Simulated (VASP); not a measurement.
## Ba2CuBrO2: single point with HSE06

The system is Ba2CuBrO2.

```
Ba Cu Br O
1.0
     4.37252    0.16589    0.03009
    -2.04259    3.64093   -0.00502
    -2.06946    1.18485    9.84492
Ba Cu Br O
2 1 1 2
Direct
  0.76948 0.25275 0.24050
  0.28101 0.76172 0.75118
  0.52389 0.50010 0.50218
  0.01770 0.00079 0.00129
  0.42569 0.56733 0.31289
  0.52870 0.42991 0.68785
```

The cell was built by a generator and needn't be a form met in nature.

* Program: VASP 6.6.1
* Task: single point
* Functional: HSE06
* Potentials or basis: VASP PAW PBE potentials, release 64 (Ba_sv, Cu, Br, O)
* Cutoff: 520 eV
* k mesh: 2 × 2 × 1
* Occupations: methfessel-paxton, width 0.0909 eV
* Spin: no spin polarisation

```json
{"Pressure": "0.6 GPa", "Largest force": "1.987 eV/Å", "Band gap on the k mesh": "3.77 eV, indirect (least direct gap 3.84 eV)"}
```

Forces on the atoms (eV/Å):
```
Ba  -0.221  0.060 -0.135
Ba  -1.297 -0.032  0.862
Cu  -0.633 -0.033 -0.556
Br  -0.017  0.012 -0.108
O    0.560 -0.034  1.104
O    1.609  0.028 -1.166
```

Stress tensor (GPa, compression positive):
```
 1.31 -2.43 -1.22
-2.43  2.81 -0.15
-1.22 -0.15 -2.23
```

Levels at points of the mesh, in eV from the valence-band top:
```
           k point  band 22  band 23  band 24  band 25  band 26  band 27  band 28  band 29
(0.00, 0.00, 0.00)    -1.42    -1.24    -0.42    -0.36     3.93     5.33     6.11     6.54
(0.50, 0.00, 0.00)    -1.33    -0.51    -0.18    -0.06     3.77     5.50     6.05     6.37
(0.00, 0.50, 0.00)    -1.36    -0.40    -0.16    -0.08     3.89     5.50     5.84     6.13
(0.50, 0.50, 0.00)    -1.26    -0.38    -0.13     0.00     4.03     5.32     6.03     6.24
```

Wall time 2.5 min on 1 thread of Intel(R) Xeon(R) Platinum 8375C CPU @ 2.90GHz (Ice Lake), with other jobs on the host, peak memory 0.42 GiB.

Caveat: the k mesh is coarse (spacing up to 0.85 Å⁻¹), so the values aren't converged, least of all with exact exchange; the PAW data sets were made with another functional, which shifts forces and pressure a little; spin-orbit coupling is left out, which moves the levels of the heavy elements; an odd mesh through Γ misses points on the zone boundary, where band edges often lie.
